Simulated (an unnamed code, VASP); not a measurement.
# NaMgBr3: VASP beside the unnamed code

Aim: how closely do two programs agree when they are given the same cell, functional and k mesh? The cell is generated by rule, not measured, and may not be a known phase. The two relaxations start from unlike cells of this crystal (the structure described is the unnamed code's start), so only their ends are compared.

Calculated with the unnamed code; plane waves, with VASP 6.6.1 beside it; PBE.

The structure was built from a prototype and need not be the compound's stable phase.

## Step 1: The starting structure

It takes space group Cmcm (No. 63, orthorhombic). The conventional cell has a = 7.514 Å, b = 7.514 Å, c = 10.626 Å, α = 90.00°, β = 90.00°, γ = 90.00°. Nearest to Na lie 5 Br at 3.06 to 3.50 Å. Nearest to Mg lie 6 Br at 2.66 Å. Br has 2 Mg at 2.66 Å and 1 Na at 3.06 Å nearest. Nearest to Br lie 2 Mg at 2.66 Å and 2 Na at 3.50 Å. Farther neighbours and most contacts between anions are not listed.

Structure file:

```cif
data_structure
_symmetry_space_group_name_H-M 'P 1'
_symmetry_Int_Tables_number 1
_cell_length_a 5.3131
_cell_length_b 5.3131
_cell_length_c 10.6262
_cell_angle_alpha 90.000
_cell_angle_beta 90.000
_cell_angle_gamma 90.000
_cell_volume 299.97
loop_
_atom_site_label
_atom_site_type_symbol
_atom_site_fract_x
_atom_site_fract_y
_atom_site_fract_z
_atom_site_occupancy
Na1 Na 0.92015 0.92015 0.00000 1
Na2 Na 0.07985 0.07985 0.50000 1
Mg3 Mg 0.50000 0.50000 0.25000 1
Mg4 Mg 0.50000 0.50000 0.75000 1
Br5 Br 0.48766 0.48766 0.50000 1
Br6 Br 0.51234 0.51234 0.00000 1
Br7 Br 0.50000 0.00000 0.25000 1
Br8 Br 0.50000 0.00000 0.75000 1
Br9 Br 0.00000 0.50000 0.25000 1
Br10 Br 0.00000 0.50000 0.75000 1
```

## Step 2: unnamed code: relaxation of cell and atoms, PBE

The unnamed code runs on its default PAW (the set named soft_2) files.

The relaxed volume is the usual yardstick between codes: in a stiff, nearly cubic crystal its relative difference is about their pressure difference at one cell divided by the bulk modulus.

input.yaml

```yaml
crystal:
  lattice:
    - [5.3131069714, 0.0, 0.0]
    - [0.0, 5.3131069714, 0.0]
    - [0.0, 0.0, 10.6262139428]
  atoms:
    - { symbol: Na, position: [-0.0798523484, -0.0798523484, 0.0] }
    - { symbol: Na, position: [0.0798523484, 0.0798523484, 0.5] }
    - { symbol: Mg, position: [0.5, 0.5, 0.25] }
    - { symbol: Mg, position: [0.5, 0.5, 0.75] }
    - { symbol: Br, position: [0.4876612275, 0.4876612275, 0.5] }
    - { symbol: Br, position: [0.5123387725, 0.5123387725, 0.0] }
    - { symbol: Br, position: [0.5, 0.0, 0.25] }
    - { symbol: Br, position: [0.5, 0.0, 0.75] }
    - { symbol: Br, position: [0.0, 0.5, 0.25] }
    - { symbol: Br, position: [0.0, 0.5, 0.75] }
kpoints:
  mp_grid: { grid: [4, 4, 2] }
hamiltonian:
  xc: pbe
scf:
  occupations: { method: fixed }
output:
  forces: true
  stress: true
  eigenvalues: true
relax:
  adjacent_minimum: "off"
  f_tol: 0.002
  max_steps: 120
  cell: { stress_tol: 0.03 }
```

On the command line:

```sh
$ dft run input.yaml --threads 4 --pin off --max-ram 14336MiB --backend cpu --events-out ev --progress --plain --runs-dir out
```

Numbers of over 12 decimals in the logs are rounded to 6 here.

The log of the run:

```text
Engine: dft, aarch64-unknown-linux-gnu
Pseudopotentials: kind: paw
Pseudopotential: Na, paw, valence charge 9, recommended cutoff 420 eV (normal), Na.paw
Pseudopotential: Mg, paw, valence charge 10, recommended cutoff 420 eV (normal), Mg.paw
Pseudopotential: Br, paw, valence charge 7, recommended cutoff 420 eV (normal), Br.paw
Functional definition: PBE
  parameter kappa = 0.804
  parameter beta = 0.066725
  exchange = pbe_x(kappa = kappa, mu = beta*pi^2/3)
  correlation = pbe_c(beta = beta)
Crystal: 10 atoms, lattice volume = 299.969 Å³
Basis set: ecut = 420 eV, 5851 PW (Γ), exchange–correlation on 72×72×144 points (8 copies of the dense FFT grid, shifted against one another)
Bands: 50, of which v1, the nominal top of the filled ones, is band 40 counted from 1 (39 counted from 0)
Symmetry: 8 space group operations
Space group: Cmcm (ITA 63), of the structure as read, at distance tolerance 6.7e-5 Å
k-points: 14 of 32
Non-local potential: Na, projectors of the file, l = 0: 3, l = 1: 2, l = 2: 1
Non-local potential: Mg, projectors of the file, l = 0: 3, l = 1: 2, l = 2: 1
Non-local potential: Br, projectors of the file, l = 0: 2, l = 1: 2, l = 2: 2
PAW form: soft (Blöchl's): semilocal exchange-correlation on the pseudo side does not see the compensation charge
PAW one-centre angular grid: Na, 110 points (default); XC on 64 Gauss nodes
PAW one-centre angular grid: Mg, 110 points (default); XC on 64 Gauss nodes
PAW one-centre angular grid: Br, 110 points (default); XC on 64 Gauss nodes
Initial density: superposition of atomic densities (neutral atoms: chi_scale 0, normalization atom), corrected by the library's trained network
Initial wavefunctions: pseudopotential atomic-orbital guess
Functional: x = pbe(κ = 0.804, μ = 0.219515), c = pbe(β = 0.066725)
SCF iter   1: F=—  HF=-23533.382681 eV  |F-HF|=—  |Δ(HF+E_count)|=         —  Δρ=5.74e-4  dr2=2.12e-3  ethr=1.77e-3  ⟨swp⟩=6.4  Hψ=2885  notcnv=0  defer=101
preconditioner: auto → Resta (q_TF=auto, 2.189 Å⁻¹)  ε∞=2.9  [insulator: Δε(μ)=2.685 eV  Ē_g=10.853 eV  n_scr=54 (ndim 8)  ℏωp=14.9 eV  f_vac=0.126  ε∞_Penn≈2.9]
SCF iter   2: F=—  HF=-23533.382186 eV  |F-HF|=—  |Δ(HF+E_count)|=   4.95e-4  Δρ=2.70e-4  dr2=5.96e-4  ethr=2.65e-6  ⟨swp⟩=2.8  Hψ=1356  notcnv=0  defer=110
SCF iter   3: F=—  HF=-23533.382342 eV  |F-HF|=—  |Δ(HF+E_count)|=   1.55e-4  Δρ=7.20e-5  dr2=4.62e-5  ethr=7.45e-7  ⟨swp⟩=2.0  Hψ=911  notcnv=0  defer=112
SCF iter   4: F=—  HF=-23533.383337 eV  |F-HF|=—  |Δ(HF+E_count)|=   9.95e-4  Δρ=3.10e-5  dr2=2.14e-6  ethr=5.78e-8  ⟨swp⟩=2.0  Hψ=1164  notcnv=0  defer=109
SCF iter   5: F=—  HF=-23533.383337 eV  |F-HF|=—  |Δ(HF+E_count)|=   1.51e-7  Δρ=8.46e-6  dr2=2.16e-7  ethr=2.67e-9  ⟨swp⟩=2.0  Hψ=1068  notcnv=0  defer=109
SCF iter   6: F=-23533.383337 eV  HF=-23533.383337 eV  |F-HF|=3.90e-9  |Δ(HF+E_count)|=   1.60e-7  Δρ=2.35e-6  dr2=1.27e-8  ethr=1.25e-10  ⟨swp⟩=18.4  Hψ=4617  notcnv=0
SCF 1 converged in 6 iterations: F = -23533.383337 eV  dr2 = 1.27e-8
  greatest PAW one-centre occupation: 1.000 electrons in one spin orbital (limit 2), on the Mg atom at site 3 (counted from 0), in its partial waves of l = 0
relax step   1: F+E_penalty+E_count = -23533.38333680 eV  Δ(F+E_penalty+E_count) = +0.000e0 eV  max|allowed force component| = 8.651e-2 eV/Å  Δτ_max = 0.0000 Å  P = +0.284 GPa  Ω = 299.969 Å³  (6 SCF iters, dr2 threshold 1.00e-7 eV, accepted)
[...]
relax step   6: F+E_penalty+E_count = -23533.44688093 eV  Δ(F+E_penalty+E_count) = -1.486e-4 eV  max|allowed force component| = 4.257e-4 eV/Å  Δτ_max = 0.0033 Å  P = -0.005 GPa  Ω = 307.460 Å³  energy of the carried Pulay correction = -4.121e-4 eV  (5 SCF iters, dr2 threshold 5.64e-9 eV, accepted)
[...]
relax step   7: F+E_penalty+E_count = -23533.44688826 eV  Δ(F+E_penalty+E_count) = -7.330e-6 eV  max|allowed force component| = 3.456e-4 eV/Å  Δτ_max = 0.0022 Å  P = -0.001 GPa  Ω = 307.379 Å³  energy of the carried Pulay correction = -4.077e-4 eV  (7 SCF iters, accepted)
[...]
relax step   8: F+E_penalty+E_count = -23533.44716007 eV  Δ(F+E_penalty+E_count) = -2.718e-4 eV  max|allowed force component| = 3.533e-4 eV/Å  Δτ_max = 0.0000 Å  P = -0.002 GPa  Ω = 307.379 Å³  stress off target by 4.57e-3 GPa  SCF on the basis re-selected at this cell (its energy is not comparable with the rows above)  (6 SCF iters)
basis re-selected at this cell: Δ(F+E_penalty+E_count) = -2.718e-4 eV, ΔP = -0.002 GPa vs the last step (what re-selecting the basis moved, of the pressure what is left beyond the Pulay correction that the steps carried, after the strain that the cell walked since its last selection, with what the two solves' SCF thresholds leave and, on support functions, any second-order correction that the steps lacked; it is no m [...]
SCF converged after 6 iterations
Free energy (F): -23533.447160 eV
Harris-Foulkes:  -23533.447160 eV  (|F-HF|=9.09e-11)
Internal energy: -23533.447160 eV  (E = F + TS)
E sigma→0 (E₀):  -23533.447160 eV
Fermi energy:    1.749017 eV
--- Per-component energies (eV) ---
  E_band       = -1370.293425
  E_kinetic    = 1196.857030
  E_local      = -8205.198383  (includes V_loc(G=0)·N_el)
  E_nonlocal   = 842.088711
  E_hartree    = 2901.872324
  E_xc         = -1725.564026
  E_vxc        = -799.623482  (∫ρ·V_xc dr)
  E_paw        = -14592.083476  (= ΣΔE_a)
  E_vpaw       = -208.161851  (= ΣTr[D̂ρ^β])
  E_aug_tail   = -0.000067  (compensation charges beyond the density's cutoff)
  E_ewald      = -3951.419274
  E_smearing   = -0.000000  (= −TS)
  E_closure    = -0.000000  (closes the sum)
  Σ components = -23533.447160   (vs F -23533.447160, Δ=0.00e0)
--- Forces (eV/Å), atoms counted from 1 ---
  atom   1  Na    -0.00035334    -0.00035334     0.00000000
  atom   2  Na     0.00035334     0.00035334     0.00000000
  atom   3  Mg     0.00000000     0.00000000     0.00000000
  atom   4  Mg     0.00000000     0.00000000    -0.00000000
  atom   5  Br    -0.00021964    -0.00021964     0.00000000
  atom   6  Br     0.00021964     0.00021964     0.00000000
  atom   7  Br     0.00000000     0.00000000    -0.00000000
  atom   8  Br    -0.00000000     0.00000000     0.00000000
  atom   9  Br     0.00000000     0.00000000    -0.00000000
  atom  10  Br     0.00000000     0.00000000     0.00000000
  max |Σ_I F_I| component: 8.13e-20 eV/Å
--- Stress (GPa, compression-positive) ---
       -0.002702      -0.001867       0.000000
       -0.001867      -0.002702       0.000000
        0.000000       0.000000      -0.001759
  P = ⅓ Tr σ = -0.0024 GPa (-0.024 kbar)
--- Band table (eV; the first three rows and the last of 14) ---
  k-point 0: bands = [... 36 lower, 1.0239, 1.1338, 1.3035, 1.3093, 4.2596, 5.2504, 6.5001, 7.0527, ... 6 higher]
  k-point 1: bands = [... 36 lower, 0.9781, 0.9781, 1.2987, 1.2987, 5.2287, 5.2287, 5.8935, 5.8935, ... 6 higher]
  k-point 2: bands = [... 36 lower, 0.9817, 0.9827, 1.0808, 1.2193, 5.2136, 5.8482, 6.9998, 7.1694, ... 6 higher]
  k-point 13: bands = [... 36 lower, 1.2012, 1.2012, 1.7242, 1.7242, 6.4851, 6.4851, 7.7872, 7.7872, ... 6 higher]
--- Relaxed structure (7 steps of the walk, 7 accepted, 1 SCFs on fresh bases) ---
  F+E_penalty+E_count = -23533.44716007 eV   max|allowed force component| = 3.533e-4 eV/Å   (the final SCF, on the basis selected at the relaxed cell)
  cell:  # Å, volume = 307.3791 Å³
    - [5.375473, 0.121301, 0.0]
    - [0.121301, 5.375473, 0.0]
    - [0.0, 0.0, 10.642954]
  atoms:
    - { symbol: Na, position: [-0.128102, -0.128102, 0] }
    - { symbol: Na, position: [0.128102, 0.128102, 0.5] }
    - { symbol: Mg, position: [0.5, 0.5, 0.25] }
    - { symbol: Mg, position: [0.5, 0.5, 0.750000] }
    - { symbol: Br, position: [0.500303, 0.500303, 0.5] }
    - { symbol: Br, position: [0.499697, 0.499697, 0] }
    - { symbol: Br, position: [0.5, 0.0, 0.25] }
    - { symbol: Br, position: [0.5, 0.0, 0.750000] }
    - { symbol: Br, position: [0.0, 0.5, 0.25] }
    - { symbol: Br, position: [0.0, 0.5, 0.750000] }
```

It took 21 s on 4 threads of Arm Neoverse V2, shared host; peak memory 0.73 GiB.

## Step 3: VASP: relaxation of cell and atoms, PBE

Its own start cell and the same functional and mesh now go to VASP, with its own data sets.

Lines of VASP's logs that name or quote its potential files are left out.

INCAR

```
SYSTEM = NaMgBr3
PREC = Accurate
ENCUT = 600
EDIFF = 1E-07
NELM = 120
ISMEAR = 0
SIGMA = 0.01
LREAL = .FALSE.
ALGO = Normal
GGA = PE
NBANDS = 40
LORBIT = 11
LWAVE = .FALSE.
LCHARG = .FALSE.
ISIF = 3
IBRION = 2
NSW = 80
EDIFFG = -0.005
LASPH = .TRUE.
GGA_COMPAT = .FALSE.
NELMIN = 4
EFERMI = MIDGAP
KPAR = 2
```

POSCAR

```
NaMgBr3
1.0
    5.3664671218      0.1179719186      0.0000000000
    0.1179719186      5.3664671218      0.0000000000
    0.0000000000      0.0000000000     10.6325169322
Na Mg Br
2 2 6
Direct
    0.8741116470      0.8741116470      0.0000000000
    0.1258883530      0.1258883530      0.5000000000
    0.5000000000      0.5000000000      0.2500000000
    0.5000000000      0.5000000000      0.7500000000
    0.4996114729      0.4996114729      0.5000000000
    0.5003885271      0.5003885271      0.0000000000
    0.5000000000      0.0000000000      0.2500000000
    0.5000000000      0.0000000000      0.7500000000
    0.0000000000      0.5000000000      0.2500000000
    0.0000000000      0.5000000000      0.7500000000
```

KPOINTS

```
Automatic mesh
0
Gamma
4 4 2
0 0 0
```

PAW data sets: Na_pv, Mg and Br (PBE family, release 64).

On the command line:

```sh
$ mpirun -np 2 vasp_std
```

The log of the run:

```text
[banner, memory and clock lines left out]
running    2 mpi-ranks, on    1 nodes
 distrk:  each k-point on    1 cores,    2 groups
 distr:  one band on    1 cores,    1 groups

 POSCAR found type information on POSCAR NaMgBr
 POSCAR found :  3 types and      10 ions
 LDA part: xc-table for (Slater+PW92), standard interpolation
 POSCAR, INCAR and KPOINTS ok, starting setup
 FFT: planning ... GRIDC
 FFT: planning ... GRID_SOFT
 FFT: planning ... GRID
 WAVECAR not read
 entering main loop
       N       E                     dE             d eps       ncg     rms          rms(c)
DAV:   1     0.517903277057E+03    0.51790E+03   -0.27019E+04  1136   0.146E+03
DAV:   2     0.319515758396E+02   -0.48595E+03   -0.46629E+03  1400   0.297E+02
DAV:   3    -0.286423567472E+02   -0.60594E+02   -0.60169E+02  1352   0.112E+02
DAV:   4    -0.305577857044E+02   -0.19154E+01   -0.19094E+01  1368   0.247E+01
DAV:   5    -0.306033947787E+02   -0.45609E-01   -0.45594E-01  1400   0.350E+00    0.519E+00
DAV:   6    -0.296060930317E+02    0.99730E+00   -0.14087E+00  1344   0.391E+00    0.316E+00
DAV:   7    -0.294029903382E+02    0.20310E+00   -0.79155E-01  1368   0.306E+00    0.150E+00
DAV:   8    -0.294091301174E+02   -0.61398E-02   -0.42941E-02  1328   0.114E+00    0.247E-01
DAV:   9    -0.294097465606E+02   -0.61644E-03   -0.11802E-03  1440   0.166E-01    0.122E-01
DAV:  10    -0.294115029752E+02   -0.17564E-02   -0.29418E-03  1192   0.268E-01    0.409E-02
DAV:  11    -0.294114954718E+02    0.75034E-05   -0.92179E-05  1424   0.494E-02    0.161E-02
DAV:  12    -0.294115184671E+02   -0.22995E-04   -0.28333E-05  1328   0.285E-02    0.538E-03
DAV:  13    -0.294115213100E+02   -0.28429E-05   -0.49270E-06  1336   0.106E-02    0.352E-03
DAV:  14    -0.294115213518E+02   -0.41792E-07   -0.56337E-07  1248   0.347E-03
   1 F= -.29411521E+02 E0= -.29411521E+02  d E =-.294115E+02
[...]
2 F= -.29411546E+02 E0= -.29411546E+02  d E =-.244860E-04
[...]
3 F= -.29411549E+02 E0= -.29411549E+02  d E =-.274027E-04
[...]
4 F= -.29411549E+02 E0= -.29411549E+02  d E =-.274031E-04
[...]
5 F= -.29411554E+02 E0= -.29411554E+02  d E =-.523520E-05
 ZBRENT: can't locate minimum, use default step
 trial-energy change:   -0.000005  1 .order   -0.000005   -0.000006   -0.000005
 step:   4.4287(harm=  6.0799)  dis= 0.00099  next Energy=   -29.411564 (dE=-0.154E-04)
 bond charge predicted
       N       E                     dE             d eps       ncg     rms          rms(c)
DAV:   1    -0.294115627718E+02   -0.87666E-05   -0.96761E-03  1200   0.345E-01    0.229E-02
DAV:   2    -0.294115690037E+02   -0.62318E-05   -0.17247E-04  1320   0.574E-02    0.133E-02
DAV:   3    -0.294115645522E+02    0.44514E-05   -0.11116E-05  1432   0.165E-02    0.357E-03
DAV:   4    -0.294115644675E+02    0.84710E-07   -0.16762E-06  1384   0.556E-03    0.178E-03
DAV:   5    -0.294115644599E+02    0.75888E-08   -0.77390E-08   800   0.160E-03
   6 F= -.29411564E+02 E0= -.29411564E+02  d E =-.157051E-04
 curvature:  -3.10 expect dE=-0.766E-05 dE for cont linesearch -0.195E-05
 trial: gam= 0.07958 g(F)=  0.186E-05 g(S)=  0.614E-06 ort = 0.191E-05 (trialstep = 0.177E+01)
 search vector abs. value=  0.281E-05
 reached required accuracy - stopping structural energy minimisation
```

(Part 1 of 2 ends here.)

[Lines on the potential files, build, host, timing and source positions are cut from VASP's logs without a mark.]

[Logs are printed without paths, hosts, clocks, repeated set-up lines and the standing remarks that a program may print on its own settings, such as how far it seeks lower states.]

[Hosts, paths, dates, database ids (printed as entryN), source tags and the programs' standing remarks are cut or masked in the printed files.]

[VASP runs that did not converge can be left out without a line of their own.]
